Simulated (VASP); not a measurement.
Computed with PBE GGA, VASP's PBE PAW potentials (set 64) (plane waves; VASP).

VASP ran on this input.

INCAR:
```
SYSTEM = Mg2Si
PREC = Accurate
ENCUT = 520
EDIFF = 1E-7
NELM = 100
ALGO = Normal
LREAL = .FALSE.
LASPH = .TRUE.
ISMEAR = -5
GGA = PE
LWAVE = .FALSE.
LCHARG = .TRUE.
LORBIT = 11
NEDOS = 601
ISIF = 2
```

**KPOINTS**
```
Regular mesh
0
G
 8 8 8
0 0 0
```

**POSCAR**
```
Mg2Si
4.4971830
  0.0000000000   0.7071067279   0.7071067279
  0.7071067279   0.0000000000   0.7071067279
  0.7071067279   0.7071067279   0.0000000000
Mg Si
2 1
Cart
  0.3535533640   0.3535533640   0.3535533640
  1.0606600919   1.0606600919   1.0606600919
  0.0000000000   0.0000000000   0.0000000000
```

POTCAR, in this order: Mg Si (PBE.64 set). Program: vasp_std.

The run wrote:

File OSZICAR:
```
       N       E                     dE             d eps       ncg     rms          rms(c)
DAV:   1     0.441485621447E+01    0.44149E+01   -0.27394E+03   464   0.716E+02
DAV:   2    -0.915668890685E+01   -0.13572E+02   -0.13161E+02   672   0.642E+01
DAV:   3    -0.946684703777E+01   -0.31016E+00   -0.31016E+00   640   0.100E+01
DAV:   4    -0.946873577779E+01   -0.18887E-02   -0.18887E-02   696   0.749E-01
DAV:   5    -0.946874021468E+01   -0.44369E-05   -0.44369E-05   664   0.286E-02    0.349E+00
DAV:   6    -0.898149180162E+01    0.48725E+00   -0.12340E+00   496   0.461E+00    0.196E+00
DAV:   7    -0.891415572084E+01    0.67336E-01   -0.39145E-01   584   0.280E+00    0.913E-01
DAV:   8    -0.891396289455E+01    0.19283E-03   -0.10659E-02   544   0.770E-01    0.232E-01
DAV:   9    -0.891395947737E+01    0.34172E-05   -0.12644E-04   664   0.838E-02    0.158E-01
DAV:  10    -0.891404028575E+01   -0.80808E-04   -0.17867E-04   512   0.791E-02    0.585E-02
DAV:  11    -0.891403602657E+01    0.42592E-05   -0.60125E-06   560   0.136E-02    0.343E-02
DAV:  12    -0.891403425525E+01    0.17713E-05   -0.13362E-05   504   0.170E-02    0.474E-03
DAV:  13    -0.891403434337E+01   -0.88120E-07   -0.48407E-07   592   0.431E-03
   1 F= -.89140343E+01 E0= -.89140343E+01  d E =0.000000E+00
```

### OUTCAR
```
------------------------ aborting loop because EDIFF is reached ----------------------------------------
  FORCE on cell =-STRESS in cart. coord.  units (eV):
  Direction    XX          YY          ZZ          XY          YZ          ZX
  --------------------------------------------------------------------------------------
  Total       -0.0037114     -0.0037114     -0.0037114     -0.0000000      0.0000000     -0.0000000
  in kB       -0.0924563     -0.0924563     -0.0924563     -0.0000000      0.0000000     -0.0000000
  external PRESSURE =      -0.0924563 kB  Pullay stress =       0.0000000 kB
  volume of cell :       64.31
      direct lattice vectors                 reciprocal lattice vectors
     0.000000000  3.179988356  3.179988356    -0.157233280  0.157233280  0.157233280
     3.179988356  0.000000000  3.179988356     0.157233280 -0.157233280  0.157233280
     3.179988356  3.179988356  0.000000000     0.157233280  0.157233280 -0.157233280
  FREE ENERGIE OF THE ION-ELECTRON SYSTEM (eV)
  ---------------------------------------------------
  free  energy   TOTEN  =        -8.9140343434 eV

  energy  without entropy=       -8.9140343434  energy(sigma->0) =       -8.91403434

 total charge

# of ion       s       p       d       tot
------------------------------------------
    1        0.181   0.140   0.024   0.344
    2        0.181   0.140   0.024   0.344
    3        0.754   0.948   0.000   1.703
--------------------------------------------------
tot          1.116   1.228   0.047   2.391
```
(Selected blocks of OUTCAR.)

The compound is Mg2Si in the antifluorite structure. It was relaxed first.
